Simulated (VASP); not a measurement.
```xyz
5
Lattice="4.3774 0.0000 0.0000 -2.1887 3.7909 0.0000 0.0000 0.0000 4.7211" Properties=species:S:1:pos:R:3 pbc="T T T"
Sr     0.0000     0.0000     0.0000
Ga     0.0000     2.5273     2.1869
Ga     2.1887     1.2636     2.5342
H      0.0000     2.5273     0.5091
H      2.1887     1.2636     4.2120
```
Cell charge -0.1.

These are PBE GGA, VASP's PBE PAW potentials (set 64) (plane waves; VASP) values and carry that method's errors. Settings: NELECT = 38.1, 400 eV cut-off, 7×7×6 Γ-centred mesh, Gaussian smearing of 0.050 eV, potentials Sr_sv Ga_d H.

The cell is charged, with a uniform compensating background.

Give the stress tensor in GPa (positive for a compressed cell).

```
2.22  0.00  0.00
0.00  2.22  0.00
0.00  0.00  2.12
```
The pressure is its mean diagonal, 2.19 GPa.

The structure comes from a computed database's Ga2SrH2 entry (P-3m1); how it stands against other phases isn't given here. The cell was not relaxed at this level. The run is one of a series of settings (ISMEAR = 0, NELECT = 38.1, SIGMA = 0.05 against the base run), some of them coarse on purpose.
